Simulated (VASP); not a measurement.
A 63-atom supercell of PbTe (rock salt) holds Te vacancy in charge state +2. It is relaxed twice, with the total moment held at 0 and at 2 μB. Computed with PBE GGA, VASP's PBE PAW potentials (set 64) (plane waves; VASP). Settings: PREC = Normal, LREAL = Auto, ISYM = 0, NELECT = 312.0, EDIFF = 1E-5, 400 eV cut-off, 1×1×1 Γ-centred mesh, Gaussian smearing of 0.050 eV, potentials Te Pb.

The cell is charged, with a uniform compensating background. The supercell is sampled at Γ alone, which is coarse: total energies, pressure and levels can be off, energies of defects by several tenths of an eV.

Which spin state lies lower, and by how much?

The state with 0 μB lies lower, by 0.58 eV.

The cell is a supercell with a defect, built from PbTe (rock salt).
